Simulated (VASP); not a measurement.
All values below come from PBE GGA, VASP's PBE PAW potentials (set 64) (plane waves; VASP).

A VASP calculation is set up with these files.

**POSCAR**
```
KF
1.0
  0.0000000000   2.4405690733   2.4405690733
  2.4405690733   0.0000000000   2.4405690733
  2.4405690733   2.4405690733   0.0000000000
K F
1 1
Cart
  0.0000000000   0.0000000000   0.0000000000
  2.4405690733   2.4405690733   2.4405690733
```

### INCAR
```
SYSTEM  =  KF
NSW  =  40
PREC  =  Accurate
LCHARG  =  .FALSE.
ISIF  =  3   # ions, shape and volume
LREAL  =  .FALSE.   # projection in real space or not
EDIFF  =  1E-6   # SCF stop (eV)
ENCUT  =  620   # plane-wave cut-off (eV)
ISMEAR  =  0   # Gaussian
PSTRESS  =  300
ALGO  =  Normal
LASPH  =  .TRUE.   # aspherical one-centre terms
SIGMA  =  0.05   # width (eV)
LWAVE  =  .FALSE.
GGA  =  PE
NELM  =  100   # most electronic steps
IBRION  =  2
EDIFFG  =  -0.02   # ionic stop
```

### KPOINTS
```
K-points
0
gamma
9 9 9
0 0 0
```

POTCAR, in this order: K_sv F (PBE.64 set). Program: vasp_std.

Energy and stress use the plane-wave basis of the starting cell.

Problem. What does the run give for the energy per atom (σ→0), volume per atom?

Solution. 
| Quantity | Result |
|---|---|
| energy per atom (σ→0) | -3.733 eV/atom |
| volume per atom | 13.48 Å³/atom |

OSZICAR:
```
...
DAV:   2    -0.751828294940E+01    0.38082E+00   -0.13499E+00   948   0.124E+01    0.137E+00
DAV:   3    -0.746912246359E+01    0.49160E-01   -0.86270E-02  1388   0.362E+00    0.135E+00
DAV:   4    -0.746415711334E+01    0.49654E-02   -0.22346E-02  1492   0.128E+00    0.991E-01
DAV:   5    -0.746558902138E+01   -0.14319E-02   -0.24462E-03  1308   0.287E-01    0.205E-01
DAV:   6    -0.746581554392E+01   -0.22652E-03   -0.88092E-04  1424   0.215E-01    0.426E-02
DAV:   7    -0.746580573349E+01    0.98104E-05   -0.14775E-05  1036   0.438E-02    0.490E-03
DAV:   8    -0.746580516850E+01    0.56499E-06   -0.18070E-06   980   0.117E-02
   3 F= -.24173496E+01 E0= -.24173496E+01  d E =-.702237E-01
```

The compound is KF in the rock salt structure. This run relaxes it under an external pressure of 30 GPa, where KF's stable structure is that of caesium chloride, so the rock salt cell is a hypothetical one. F and E0 in OSZICAR's last line include the pressure–volume term; the energy in the table doesn't. Symmetry was kept, so distortions that lower it aren't found.
